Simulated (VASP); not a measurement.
CF4, in a box:

```
CELL_PARAMETERS angstrom
12.54301 0.00000 0.00000
0.00000 13.04301 0.00000
0.00000 0.00000 13.54301
ATOMIC_POSITIONS crystal
C 0.50000 0.50383 0.50000
F 0.41086 0.46978 0.45567
F 0.48034 0.52030 0.59630
F 0.57752 0.43330 0.49064
F 0.53129 0.59195 0.45739
```

Base run:

- Program: VASP 6.6.1
- Functional: optB86b-vdW
- Potentials or basis: VASP PAW PBE potentials, release 64 (C, F)
- Cutoff: 400 eV
- k mesh: 1 × 1 × 1
- Occupations: gaussian, width 0.01 eV
- Spin: no spin polarisation

Its results: gap between the frontier levels 9.65 eV; largest force 0.090 eV/Å.

**Question.** After a change of settings the same cell gave: gap between the frontier levels 9.98 eV; largest force 0.399 eV/Å. Which change was it?
A. functional from optB86b-vdW to rev-vdW-DF2
B. functional from optB86b-vdW to RPBE; dispersion from none to D3(BJ)
C. functional from optB86b-vdW to PBEsol
D. functional from optB86b-vdW to RPBE

**Answer.** C.

Caveats: the PAW data sets were made with another functional, which shifts forces and pressure a little.

Runs at the PBE level aren't shown here.

Run times: 6 timed runs behind this (inputs of 5 atoms) took 13 s to 5.6 min of wall time each (median 23 s), on 4 MPI ranks of Intel Xeon 6975P-C (Granite Rapids). Among them: PBEsol single point, 19 s; optB86b-vdW single point, 5.6 min. This isn't a like-for-like benchmark. The hosts were shared with other jobs, which can slow a run.
